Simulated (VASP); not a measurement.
# From one sheet to two: SnSe monolayer, part 2 of 7

Aim: relax SnSe monolayer, place its levels against the vacuum, then find how two sheets stack and bind.

VASP 6.6.1, plane waves and PAW; the level of theory is named at each step.

So far. Step 2 (Relaxing the monolayer): The run ended after 24 ionic steps, 0.173 eV below its first step, once forces and stress met EDIFFG = -0.015.

### 3. A second relaxation

Level of this step: optB86b-vdW; plane waves and PAW (Sn, Se) (VASP).

The plane waves were chosen for the start cell, so the relaxation is repeated from its end.

File INCAR:

```
SYSTEM = SnSe
PREC = Normal
ENCUT = 350
EDIFF = 1E-06
NELM = 120
ISMEAR = 0
SIGMA = 0.03
LREAL = .FALSE.
ALGO = Normal
GGA = MK
AGGAC = 0
LUSE_VDW = .TRUE.
PARAM1 = 0.1234
PARAM2 = 1
LASPH = .TRUE.
NBANDS = 16
LORBIT = 11
LWAVE = .FALSE.
LCHARG = .FALSE.
KPAR = 4
IBRION = 2
NSW = 30
ISIF = 3
EDIFFG = -0.015
POTIM = 0.4
IDIPOL = 3
LDIPOL = .TRUE.
DIPOL = 0.5 0.5 0.5
LATTICE_CONSTRAINTS = .TRUE. .TRUE. .FALSE.
```

File POSCAR:

```
SnSe
1.0
    4.2966651116      0.0000000000      0.0000000000
    0.0000000000      4.2692738938      0.0000000000
    0.0000000000      0.0000000000     22.0000000000
Sn Se
2 2
Direct
    0.0751258496      0.0000000000      0.5639117769
    0.5751258496      0.5000000000      0.4360882231
    0.5448741504      0.5000000000      0.5594526000
    0.0448741504      0.0000000000      0.4405474000
```

File KPOINTS:

```
Automatic mesh
0
Gamma
7 7 1
0 0 0
```

PAW data sets: Sn and Se (PBE family, release 64).

Started as:

```
mpirun -np 4 vasp_std
```

The log of the run:

```text
[banner, memory and clock lines left out]
running    4 mpi-ranks, on    1 nodes
 distrk:  each k-point on    1 cores,    4 groups
 distr:  one band on    1 cores,    1 groups

 POSCAR found type information on POSCAR SnSe
 POSCAR found :  2 types and       4 ions
 [... a notice as in an earlier step ...]

 [... a notice as in an earlier step ...]

 LDA part: xc-table for (Slater+PW92), standard interpolation
 POSCAR, INCAR and KPOINTS ok, starting setup
 FFT: planning ... GRIDC
 FFT: planning ... GRID_SOFT
 FFT: planning ... GRID
 WAVECAR not read
 entering main loop
       N       E                     dE             d eps       ncg     rms          rms(c)
DAV:   1     0.126438489867E+03    0.12644E+03   -0.48187E+03   512   0.623E+02
DAV:   2     0.938559251797E+01   -0.11705E+03   -0.11203E+03   768   0.126E+02
DAV:   3    -0.781465678165E+01   -0.17200E+02   -0.17056E+02   648   0.587E+01
DAV:   4    -0.832725886528E+01   -0.51260E+00   -0.51003E+00   720   0.120E+01
DAV:   5    -0.833626425810E+01   -0.90054E-02   -0.90030E-02   608   0.147E+00    0.448E+00
DAV:   6    -0.784122687805E+01    0.49504E+00   -0.10523E+00   688   0.450E+00    0.270E+00
DAV:   7    -0.781734310032E+01    0.23884E-01   -0.27392E-01   744   0.234E+00    0.108E+00
DAV:   8    -0.780739397619E+01    0.99491E-02   -0.31842E-02   712   0.859E-01    0.184E-01
DAV:   9    -0.780358417750E+01    0.38098E-02   -0.50993E-03   720   0.370E-01    0.882E-02
DAV:  10    -0.780048623708E+01    0.30979E-02   -0.16164E-03   696   0.160E-01    0.406E-02
DAV:  11    -0.779802848676E+01    0.24578E-02   -0.15539E-03   696   0.146E-01    0.300E-02
DAV:  12    -0.779718199207E+01    0.84649E-03   -0.49727E-04   536   0.129E-01    0.127E-02
DAV:  13    -0.779696345145E+01    0.21854E-03   -0.15658E-04   560   0.920E-02    0.103E-02
DAV:  14    -0.779715780887E+01   -0.19436E-03   -0.13690E-04   512   0.778E-02    0.397E-03
DAV:  15    -0.779722189580E+01   -0.64087E-04   -0.12250E-05   568   0.191E-02    0.248E-03
DAV:  16    -0.779730692765E+01   -0.85032E-04   -0.22642E-05   560   0.203E-02    0.742E-04
DAV:  17    -0.779732573760E+01   -0.18810E-04   -0.10009E-06   568   0.383E-03    0.508E-04
DAV:  18    -0.779734281063E+01   -0.17073E-04   -0.21674E-06   528   0.491E-03    0.226E-04
DAV:  19    -0.779734236675E+01    0.44389E-06   -0.63892E-07   464   0.268E-03
   1 F= -.77973424E+01 E0= -.77973424E+01  d E =-.779734E+01
 curvature:   0.00 expect dE= 0.000E+00 dE for cont linesearch  0.000E+00
 trial: gam= 0.00000 g(F)=  0.148E-04 g(S)=  0.245E-04 ort = 0.000E+00 (trialstep = 0.100E+01)
 search vector abs. value=  0.393E-04
 reached required accuracy - stopping structural energy minimisation
```

It took 51 s on 4 MPI ranks of AMD EPYC 9R45, shared host; peak memory 1.8 GiB.

OUTCAR, selected parts (step 3):

```text
  LATTYP: Found a simple orthorhombic cell.
 ALAT       =     4.2692738938
 B/A-ratio  =     1.0064158961
 C/A-ratio  =     5.1531011004

 Found     16 irreducible k-points:

   ENCUT  =  350.0 eV  25.72 Ry    5.07 a.u.   6.55  6.51 33.56*2*pi/ulx,y,z

   NELECT =      20.0000    total number of electrons

 E-fermi :  -2.0028

 k-point     1 :       0.0000    0.0000    0.0000
  band No.  band energies     occupation
    ...
      6      -5.3522      2.00000
      7      -5.3490      2.00000
      8      -4.1143      2.00000
      9      -4.1025      2.00000
     10      -2.7399      2.00000
     11      -0.9709      0.00000
     12       1.0921      0.00000
     13       1.3630      0.00000
     14       1.8460      0.00000
     15       1.9394      0.00000
    ...

 k-point     2 :       0.1429    0.0000    0.0000
  band No.  band energies     occupation
    ...
      6      -5.1988      2.00000
      7      -5.0647      2.00000
      8      -4.0066      2.00000
      9      -3.6411      2.00000
     10      -2.8292      2.00000
     11      -0.8914      0.00000
     12       0.9389      0.00000
     13       1.3033      0.00000
     14       1.3607      0.00000
     15       1.5704      0.00000
    ...

Total vdW correction in eV:      6.4286206

  Total        0.0482376      0.0145832     -0.0719401      0.0000000      0.0000000      0.0000000
  in kB        0.1915086      0.0578969     -0.2856098      0.0000000      0.0000000      0.0000000
  external PRESSURE =      -0.0120681 kB  Pullay stress =       0.0000000 kB

 POSITION                                       TOTAL-FORCE (eV/Angst)
 -----------------------------------------------------------------------------------
      0.32279      0.00000     12.40606        -0.000739      0.000000     -0.012415
      2.47112      2.13464      9.59394        -0.000739      0.000000      0.012415
      2.34114      2.13464     12.30796         0.000739      0.000000     -0.006015
      0.19281      0.00000      9.69204         0.000739      0.000000      0.006015
 -----------------------------------------------------------------------------------
    total drift:                               -0.000755      0.000000     -0.000002

  FREE ENERGIE OF THE ION-ELECTRON SYSTEM (eV)
  ---------------------------------------------------
  free  energy   TOTEN  =        -7.7973423667 eV

  energy  without entropy=       -7.7973423667  energy(sigma->0) =       -7.79734237

Total vdW correction in eV:      6.4286231

 vacuum level on the upper side and lower side of the slab         1.641         1.641

 total charge
# of ion       s       p       d       tot
------------------------------------------
    1        1.614   1.040   0.119   2.773
    2        1.614   1.040   0.119   2.773
    3        1.475   2.322   0.022   3.819
    4        1.475   2.322   0.022   3.819
--------------------------------------------------
tot          6.177   6.725   0.283  13.185

[... 8 parts as in an earlier step ...]

[... 6 further parts left out ...]
```

CONTCAR:

```
SnSe
   1.00000000000000
     4.2966651116000003    0.0000000000000000    0.0000000000000000
     0.0000000000000000    4.2692738938000003    0.0000000000000000
     0.0000000000000000    0.0000000000000000   22.0000000000000000
  Sn              Se
     2     2
Direct
     0.0751258495999991    0.0000000000000000    0.5639117768999995
     0.5751258495999991    0.5000000000000000    0.4360882231000005
     0.5448741503999983    0.5000000000000000    0.5594526000000002
     0.0448741503999983    0.0000000000000000    0.4405473999999998
```

Little changed from the start: no atom moved by 0.005 Å and no cell edge by 0.1 %.

This step gave:

* electronic cycles: 19
* free energy (TOTEN): -7.797 eV
* Fermi energy: -2.003 eV
* gap on the k-mesh: 0.9412 eV
* least direct gap on the k-mesh: 0.9435 eV

The start already met the threshold, so nothing moved.

### 4. Potential and states of the slab

A static run writes the electrostatic potential without exchange and correlation (LVHAR), which is flat in the vacuum and gives the level to count from. The dipole correction cancels the field that unlike faces would set up across the vacuum.

File INCAR:

```
SYSTEM = SnSe
PREC = Normal
ENCUT = 350
EDIFF = 1E-06
NELM = 120
ISMEAR = 0
SIGMA = 0.03
LREAL = .FALSE.
ALGO = Fast
GGA = MK
AGGAC = 0
LUSE_VDW = .TRUE.
PARAM1 = 0.1234
PARAM2 = 1
LASPH = .TRUE.
NBANDS = 16
LORBIT = 11
LWAVE = .FALSE.
LCHARG = .TRUE.
IDIPOL = 3
LDIPOL = .TRUE.
DIPOL = 0.5 0.5 0.5
LVHAR = .TRUE.
LVACPOTAV = .TRUE.
NEDOS = 1500
LELF = .TRUE.
```

POSCAR is that of step 3.

KPOINTS is that of step 3.

File KPOINTS_OPT:

```
Line mode
14
Line-mode
Reciprocal
  0.00000000   0.00000000   0.00000000 GAMMA
 -0.50000000   0.00000000   0.00000000 X

 -0.50000000   0.00000000   0.00000000 X
 -0.50000000  -0.50000000   0.00000000 S

 -0.50000000  -0.50000000   0.00000000 S
  0.00000000  -0.50000000   0.00000000 Y

  0.00000000  -0.50000000   0.00000000 Y
  0.00000000   0.00000000   0.00000000 GAMMA

  0.00000000   0.00000000   0.00000000 GAMMA
 -0.50000000  -0.50000000   0.00000000 S
```

Started as:

```
mpirun -np 4 vasp_std
```

The log of the run:

```text
[banner, memory and clock lines left out]
running    4 mpi-ranks, on    1 nodes
 distrk:  each k-point on    4 cores,    1 groups
 distr:  one band on    1 cores,    4 groups

 POSCAR found type information on POSCAR SnSe
 POSCAR found :  2 types and       4 ions
 [... a notice as in an earlier step ...]

 [... a notice as in an earlier step ...]

 LDA part: xc-table for (Slater+PW92), standard interpolation
 POSCAR, INCAR and KPOINTS ok, starting setup
 FFT: planning ... GRIDC
 FFT: planning ... GRID_SOFT
 FFT: planning ... GRID
 WAVECAR not read
 entering main loop
       N       E                     dE             d eps       ncg     rms          rms(c)
[... 1 cycle as in an earlier step ...]
DAV:   2     0.938559251734E+01   -0.11705E+03   -0.11203E+03   768   0.126E+02
DAV:   3    -0.781465678221E+01   -0.17200E+02   -0.17056E+02   648   0.587E+01
DAV:   4    -0.832725886593E+01   -0.51260E+00   -0.51003E+00   720   0.120E+01
DAV:   5    -0.833626425859E+01   -0.90054E-02   -0.90030E-02   608   0.147E+00    0.448E+00
RMM:   6    -0.784066676889E+01    0.49560E+00   -0.75471E-01   521   0.333E+00    0.265E+00
RMM:   7    -0.782135391389E+01    0.19313E-01   -0.35822E-01   560   0.231E+00    0.112E+00
RMM:   8    -0.780697540177E+01    0.14379E-01   -0.47708E-02   598   0.106E+00    0.187E-01
RMM:   9    -0.780333489709E+01    0.36405E-02   -0.73077E-03   653   0.424E-01    0.955E-02
RMM:  10    -0.779954389096E+01    0.37910E-02   -0.48498E-03   656   0.258E-01    0.740E-02
RMM:  11    -0.779815923614E+01    0.13847E-02   -0.18896E-03   656   0.164E-01    0.381E-02
RMM:  12    -0.779698340255E+01    0.11758E-02   -0.10098E-03   670   0.160E-01    0.214E-02
RMM:  13    -0.779696378058E+01    0.19622E-04   -0.29243E-04   634   0.961E-02    0.148E-02
RMM:  14    -0.779718357039E+01   -0.21979E-03   -0.14730E-04   654   0.770E-02    0.619E-03
RMM:  15    -0.779720709919E+01   -0.23529E-04   -0.26959E-05   589   0.203E-02    0.391E-03
RMM:  16    -0.779728878930E+01   -0.81690E-04   -0.20686E-05   612   0.239E-02    0.139E-03
RMM:  17    -0.779731913297E+01   -0.30344E-04   -0.45367E-06   562   0.849E-03    0.632E-04
RMM:  18    -0.779734003567E+01   -0.20903E-04   -0.24857E-06   524   0.552E-03    0.235E-04
RMM:  19    -0.779734348250E+01   -0.34468E-05   -0.11802E-06   484   0.334E-03    0.202E-04
RMM:  20    -0.779734282984E+01    0.65266E-06   -0.11370E-06   495   0.333E-03
|                                                                             |
|           W    W    AA    RRRRR   N    N  II  N    N   GGGG   !!!           |
|           W    W   A  A   R    R  NN   N  II  NN   N  G    G  !!!           |
|           W    W  A    A  R    R  N N  N  II  N N  N  G       !!!           |
|           W WW W  AAAAAA  RRRRR   N  N N  II  N  N N  G  GGG   !            |
|           WW  WW  A    A  R   R   N   NN  II  N   NN  G    G                |
|           W    W  A    A  R    R  N    N  II  N    N   GGGG   !!!           |
|                                                                             |
|     Did not find any points to average over, which means that no vacuum     |
|     field-free region was found. Please increase the size of  your cell     |
|     in the dimension of the dipole correction to obtain accurate            |
|     workfunction values.                                                    |
|                                                                             |

   1 F= -.77973428E+01 E0= -.77973428E+01  d E =-.334771E-11
 Start KPOINTS_OPT (optional k-point list driver)
k-point batch [1-16\70]
       N       E                     dE             ncg
DAV:   1    -0.432813466922E+03   -0.36192E+04      512
DAV:   2    -0.205351251276E+04   -0.16207E+04      816
DAV:   3    -0.230258947573E+04   -0.24908E+03      624
DAV:   4    -0.230996802406E+04   -0.73785E+01      680
DAV:   5    -0.231010794065E+04   -0.13992E+00      616
DAV:   6    -0.231011282869E+04   -0.48880E-02      712
DAV:   7    -0.231011304552E+04   -0.21684E-03      688
DAV:   8    -0.231011305160E+04   -0.60807E-05      592
DAV:   9    -0.231011305189E+04   -0.28207E-06      488
[...]
k-point batch [65-70\70]
       N       E                     dE             ncg
DAV:   1     0.872751087983E+03   -0.29221E+04      192
DAV:   2     0.160203492989E+03   -0.71255E+03      248
DAV:   3     0.666403027314E+02   -0.93563E+02      288
DAV:   4     0.642325878465E+02   -0.24077E+01      240
DAV:   5     0.641739630871E+02   -0.58625E-01      264
DAV:   6     0.641715869148E+02   -0.23762E-02      264
DAV:   7     0.641715372222E+02   -0.49693E-04      248
DAV:   8     0.641715347713E+02   -0.24509E-05      208
DAV:   9     0.641715346572E+02   -0.11410E-06      224
```

Wall time 31 s (4 MPI ranks); peak memory 0.99 GiB.

Parts of OUTCAR (step 4):

```text
 Found     16 irreducible k-points:

   NELECT =      20.0000    total number of electrons

 E-fermi :  -2.0613

 k-point     1 :       0.0000    0.0000    0.0000
  band No.  band energies     occupation
    ...
      6      -5.3523      2.00000
      7      -5.3490      2.00000
      8      -4.1143      2.00000
      9      -4.1025      2.00000
     10      -2.7400      2.00000
     11      -0.9711      0.00000
     12       1.0942      0.00000
     13       1.3629      0.00000
     14       1.8586      0.00000
     15       1.9437      0.00000
    ...

 k-point     2 :       0.1429    0.0000    0.0000
  band No.  band energies     occupation
    ...
      6      -5.1989      2.00000
      7      -5.0647      2.00000
      8      -4.0066      2.00000
      9      -3.6412      2.00000
     10      -2.8292      2.00000
     11      -0.8916      0.00000
     12       0.9388      0.00000
     13       1.3058      0.00000
     14       1.3606      0.00000
     15       1.5704      0.00000
    ...

Total vdW correction in eV:      6.4286261

  Total        0.0485850      0.0149211     -0.0711721      0.0000000      0.0000000      0.0000000
  in kB        0.1928877      0.0592385     -0.2825612      0.0000000      0.0000000      0.0000000
  external PRESSURE =      -0.0101450 kB  Pullay stress =       0.0000000 kB

 POSITION                                       TOTAL-FORCE (eV/Angst)
 -----------------------------------------------------------------------------------
      0.32279      0.00000     12.40606        -0.000741      0.000000     -0.012280
      2.47112      2.13464      9.59394        -0.000741      0.000000      0.012280
      2.34114      2.13464     12.30796         0.000741      0.000000     -0.005807
      0.19281      0.00000      9.69204         0.000741      0.000000      0.005807
 -----------------------------------------------------------------------------------
    total drift:                               -0.000750     -0.000000     -0.000002

  FREE ENERGIE OF THE ION-ELECTRON SYSTEM (eV)
  ---------------------------------------------------
  free  energy   TOTEN  =        -7.7973428298 eV

  energy  without entropy=       -7.7973428298  energy(sigma->0) =       -7.79734283

Total vdW correction in eV:      6.4286290

 vacuum level on the upper side and lower side of the slab         2.229         2.229

[... 11 parts as in an earlier step ...]

[... 5 further parts left out ...]
```

Numbers from this step:

```yaml
electronic_cycles: 20
fermi_energy: -2.061 eV
least_gap_on_mesh_and_path: 0.9191 eV
least_direct_gap_on_mesh_and_path: 0.9197 eV
vacuum_levels: 2.229, 2.229 eV
ionisation_potentials_of_the_upper_and_lower_face: 4.408, 4.408 eV
electron_affinities_of_the_upper_and_lower_face: 3.489, 3.489 eV
```

Electronic bands along the path, in eV, zero at the valence-band top; v1 is the highest filled band, c1 the lowest empty one:

| point | v4 | v3 | v2 | v1 | c1 | c2 | c3 | c4 |
| --- | --- | --- | --- | --- | --- | --- | --- | --- |
| Γ | -3.17 | -1.94 | -1.92 | -0.56 | 1.21 | 3.27 | 3.54 | 4.04 |
| 0.46 of the way | -2.54 | -1.68 | -0.93 | -0.80 | 1.46 | 2.27 | 2.80 | 3.50 |
| X | -1.73 | -1.73 | -0.37 | -0.37 | 1.32 | 1.32 | 1.94 | 1.94 |
| 0.46 of the way | -2.39 | -2.39 | -1.53 | -1.53 | 2.35 | 2.35 | 3.28 | 3.28 |
| S | -3.44 | -3.44 | -1.86 | -1.86 | 3.23 | 3.23 | 4.57 | 4.57 |
| 0.54 of the way | -2.40 | -2.40 | -1.56 | -1.56 | 2.34 | 2.34 | 3.28 | 3.28 |
| Y | -1.73 | -1.73 | -0.40 | -0.40 | 1.30 | 1.30 | 1.91 | 1.91 |
| 0.54 of the way | -2.56 | -1.68 | -0.95 | -0.79 | 1.45 | 2.29 | 2.78 | 3.54 |
| Γ | -3.17 | -1.94 | -1.92 | -0.56 | 1.21 | 3.27 | 3.54 | 4.04 |
| 0.54 of the way | -2.86 | -1.70 | -1.61 | -0.46 | 1.40 | 2.32 | 2.61 | 3.63 |
| S | -3.44 | -3.44 | -1.86 | -1.86 | 3.23 | 3.23 | 4.57 | 4.57 |

Of the projections kept (Sn, Se), the largest for each band there; the rest of the weight can lie on other orbitals:

| point | v4 | v3 | v2 | v1 | c1 | c2 | c3 | c4 |
| --- | --- | --- | --- | --- | --- | --- | --- | --- |
| Γ | Se 0.63 | Se 0.75 | Se 0.75 | Se 0.75 | Sn 0.94 | Se 0.57 | Sn 0.73 | Sn 0.90 |
| X | Se 0.84 | Se 0.84 | Sn 0.58 | Sn 0.58 | Sn 0.65 | Sn 0.65 | Sn 0.89 | Sn 0.89 |
| S | Se 0.60 | Se 0.60 | Se 0.56 | Se 0.56 | Sn 0.75 | Sn 0.75 | Sn 0.74 | Sn 0.74 |
| Y | Se 0.85 | Se 0.85 | Sn 0.59 | Sn 0.59 | Sn 0.66 | Sn 0.66 | Sn 0.88 | Sn 0.88 |
| Γ | Se 0.63 | Se 0.75 | Se 0.75 | Se 0.75 | Sn 0.94 | Se 0.57 | Sn 0.73 | Sn 0.90 |
| S | Se 0.60 | Se 0.60 | Se 0.56 | Se 0.56 | Sn 0.75 | Sn 0.75 | Sn 0.74 | Sn 0.74 |

Zero at the Fermi level. Table of planar average of the electrostatic potential by height:

| height (Å) | planar average of the electrostatic potential (eV) |
| --- | --- |
| 0.0 | 4.29 |
| 0.5 | 4.29 |
| 1.0 | 4.29 |
| 1.5 | 4.29 |
| 2.0 | 4.29 |
| 2.5 | 4.29 |
| 3.0 | 4.29 |
| 3.5 | 4.29 |
| 4.0 | 4.29 |
| 4.5 | 4.29 |
| 5.0 | 4.29 |
| 5.5 | 4.29 |
| 6.0 | 4.29 |
| 6.5 | 4.28 |
| 7.0 | 4.25 |
| 7.5 | 4.14 |
| 8.0 | 3.69 |
| 8.5 | 1.71 |
| 9.0 | -4.92 |
| 9.5 | -10.8 |
| 10.0 | -9.77 |
| 10.5 | -1.80 |
| 11.0 | 2.06 |
| 11.5 | -1.80 |
| 12.0 | -9.77 |
| 12.5 | -10.8 |
| 13.0 | -4.92 |
| 13.5 | 1.71 |
| 14.0 | 3.69 |
| 14.5 | 4.14 |
| 15.0 | 4.25 |
| 15.5 | 4.28 |
| 16.0 | 4.29 |
| 16.5 | 4.29 |
| 17.0 | 4.29 |
| 17.5 | 4.29 |
| 18.0 | 4.29 |
| 18.5 | 4.29 |
| 19.0 | 4.29 |
| 19.5 | 4.29 |
| 20.0 | 4.29 |
| 20.5 | 4.29 |
| 21.0 | 4.29 |
| 21.5 | 4.29 |

Density of states in the PAW spheres, an atom over height of the layer and energy from the Fermi level.

Ten even steps from '0' (0.00 states/eV) to '9' (1.08 states/eV), each cell a mean:
```
0000
0000
0000
6886
2222
2332
4884
3773
2442
4664
3443
1111
1111
0000
0000
0000
1001
1001
7227
9229
7117
0000
```
Columns: height of the layer (Å) from 9.6 to 12.4 (not evenly spaced); rows upwards: energy from the Fermi level (eV) from -7.9 to 0.5.

Valence density in the ca plane at fractional y = 0.000, with atoms of Sn and Se within 0.2 Å of it. It is the smooth field of the valence electrons, not physical close to the nuclei.

Ten even steps from '0' (-0.09 e/Å³) to '9' (0.80 e/Å³), each cell a mean:
```
11111111111111111124898985333233321111111111
11111111111111111112478753222333211111111111
11111111111111111111233322112222111111111111
11111111111111111111112111111111111111111111
11111111111111111111111111111111111111111111
11111111111111111111111111111111111111111111
11111111111111111111122221112222111111111111
11111111111111111112345532222333211111111111
11111111111111111113699974333223321111111111
11111111111111111124984796432013421111111111
11111111111111111125970596432113421111111111
```
Columns run along c (16.0 Å, from fractional 0.07 to 0.80 of the cell), rows up along a (4.3 Å). Atoms in or near the plane, at fractional coordinates: Sn at (0.56, 0.08), Se at (0.44, 0.04).

ELF in the ca plane at fractional y = 0.000, with atoms of Sn and Se within 0.2 Å of it. It is the smooth field of the valence electrons, not physical close to the nuclei.

Ten even steps from '0' (0.00) to '9' (0.98), each cell a mean:
```
00000000000000001368887787568999999741000000
00000000000000000136788875335788875310000000
00000000000000000013466653112344321000000000
00000000000000000000122210000011000000000000
00000000000000000000000000000000000000000000
00000000000000000000011100000111000000000000
00000000000000000001345431112344321000000000
00000000000000000135788764335788875210000000
00000000000000001357888887567899998631000000
00000000000000002478986788778999999852000110
00000000000000002478875688778999999863100000
```
Columns run along c (16.0 Å, from fractional 0.07 to 0.80 of the cell), rows up along a (4.3 Å). Atoms in or near the plane, at fractional coordinates: Sn at (0.56, 0.08), Se at (0.44, 0.04).

The map of layer states is cut here 0.5 eV above the Fermi level, so it leaves out the states above that.

The vacuum level lies 4.41 eV above the highest filled level at the upper face; both faces agree, as the slab has next to no dipole.

The program found no field-free point at its default tolerance, but its printed level agrees with the flat part of the planar average.

(Part 2 of 7 ends here.)

[Lines on the potential files, build, host, timing and source positions are cut from VASP's logs without a mark.]

[Logs are printed without paths, hosts, clocks, repeated set-up lines and the standing remarks that a program may print on its own settings, such as how far it seeks lower states.]

[Hosts, paths, dates, database ids (printed as entryN), source tags and the programs' standing remarks are cut or masked in the printed files.]

[Runs that stopped without an error message from VASP are left out.]

[In band tables of VASP the shares of atoms and orbitals are scaled to a sum of 1 inside the atoms' spheres.]
